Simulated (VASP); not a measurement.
Given:

```xyz
4
Lattice="3.4591 0.0000 0.0000 0.0000 3.4591 0.0000 0.0000 0.0000 3.4591" Properties=species:S:1:pos:R:3 pbc="T T T"
Si     0.0000     0.0000     0.0000
Ni     0.0000     1.7296     1.7296
Ni     1.7296     0.0000     1.7296
Ni     1.7296     1.7296     0.0000
```

Level of theory: PBEsol GGA, VASP's PBE PAW potentials (set 64) (plane waves; VASP). Settings: 480 eV cut-off, 12×12×12 Γ-centred mesh, first-order Methfessel-Paxton smearing of 0.10 eV, potentials Si Ni.

Stress in GPa, positive for a compressed cell; the cube axes lie along x, y and z, and the ions stay on their sites.

```csv
strain,σxx,σyy,σzz
none,0.49,0.49,0.49
"εxx = +0.5 %, εyy = +0.5 %",-2.12,-2.12,-1.34
"εxx = -0.5 %, εyy = -0.5 %",3.23,3.23,2.38
"εxx = +1.0 %, εyy = +1.0 %",-4.57,-4.57,-3.06
"εxx = -1.0 %, εyy = -1.0 %",6.16,6.16,4.39
"εxx = +1.5 %, εyy = +1.5 %",-6.90,-6.90,-4.71
"εxx = -1.5 %, εyy = -1.5 %",9.23,9.23,6.48
"εxx = +2.0 %, εyy = +2.0 %",-9.10,-9.10,-6.28
"εxx = -2.0 %, εyy = -2.0 %",12.50,12.50,8.68
```

Fit C11 and C12 to these rows, and predict the stress for εxx = -2.5 %, εyy = -2.5 %.

Least squares on Δσ_i = −C11 ε_i − C12 (ε_j + ε_k) over all components shown gives C11 = 352 GPa and C12 = 187 GPa, and so σxx, σyy, σzz = 13.96, 13.96, 9.83 GPa. The run gave 15.95, 15.95, 10.97 GPa; the difference holds the non-linear terms and numerical noise.

Left out are shears, moved atoms, failed runs and, from the fit, strains over 2.5 %.

The compound is Ni3Si in the L1_2 structure. The run is not spin-polarised, so no magnetic state was tried.
